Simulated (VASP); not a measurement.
# Harmonic vibrations of a molecule for 8 molecules with fluorine

PBE, harmonic vibrations, VASP 6.6.1. k mesh: 1 × 1 × 1; ENCUT (eV): 400.

| System | SMILES | Zero-point energy (eV) | Vibrational entropy at 298 K (meV/K) |
|---|---|---|---|
| WN₂H₂F₂ | [NH]=[W](=[NH])([F])[F] | 0.853 | 0.544 |
| C₂NF₃ | N#CC(F)(F)F | 0.585 | 0.358 |
| BCNF₂ | N#CB(F)F | 0.470 | 0.289 |
| TiH₂O₂F₂ | [OH][Ti]([OH])([F])[F] | 0.788 | 0.815 |
| CuH₂OF | [OH2+][Cu-][F] | 0.706 | 0.330 |
| GaH₂O₂F | [OH][Ga]([OH])[F] | 0.766 | 0.490 |
| GaH₂OF | [OH][GaH][F] | 0.587 | 0.240 |
| WH₂O₃F₂ | [O]=[W]([OH])([OH])([F])[F] | 0.912 | 0.835 |

## Input for WN₂H₂F₂

INCAR.step1:
```
  ALGO = Normal
  EDIFF = 1E-8
  EDIFFG = -0.005
  ENCUT = 400
  IBRION = 2
  ISIF = 2
  ISMEAR = 0
  ISYM = 0
  LASPH = True
  LCHARG = False
  LREAL = False
  LWAVE = False
  NELM = 100
  NSW = 150
  POTIM = 0.5
  PREC = Accurate
  SIGMA = 0.01
```

INCAR.step2, as INCAR.step1 but for:
```
- EDIFFG = -0.005
- IBRION = 2
- ISIF = 2
- NSW = 150
- POTIM = 0.5
+ IBRION = 5
+ NFREE = 2
+ NSW = 1
+ POTIM = 0.015
```

KPOINTS:
```
k-points
0
Gamma
  1 1 1
```

POSCAR.step1:
```
H2WN2F2
1.0
   13.0000000000      0.0000000000      0.0000000000
    0.0000000000     12.0000000000      0.0000000000
    0.0000000000      0.0000000000     13.0000000000
N W F H
2 1 2 2
Direct
    0.4027269200      0.5401708300      0.5540346200
    0.5934269200      0.4249541700      0.5332730800
    0.4947115400      0.4921041700      0.4676576900
    0.4317576900      0.3880625000      0.3813038500
    0.5508807700      0.6154375000      0.4003576900
    0.3712269200      0.5526625000      0.6239269200
    0.6307730800      0.3958541700      0.5956730800
```

Commands (each step's output is kept before the next begins):
```
cat potpaw_PBE.64/N/POTCAR potpaw_PBE.64/W_sv/POTCAR potpaw_PBE.64/F/POTCAR potpaw_PBE.64/H/POTCAR > POTCAR
cp INCAR.step1 INCAR
cp POSCAR.step1 POSCAR
mpirun -np 8 vasp_gam > vasp.out
cp CONTCAR POSCAR
cp INCAR.step2 INCAR
mpirun -np 8 vasp_gam > vasp.out
```

Run times: 8 timed runs behind this (inputs of 5 to 8 atoms) took 13 to 63 min of wall time each (median 35 min), on 4 to 8 MPI ranks of various AMD EPYC and Intel Xeon processors. The hosts were shared with other jobs.
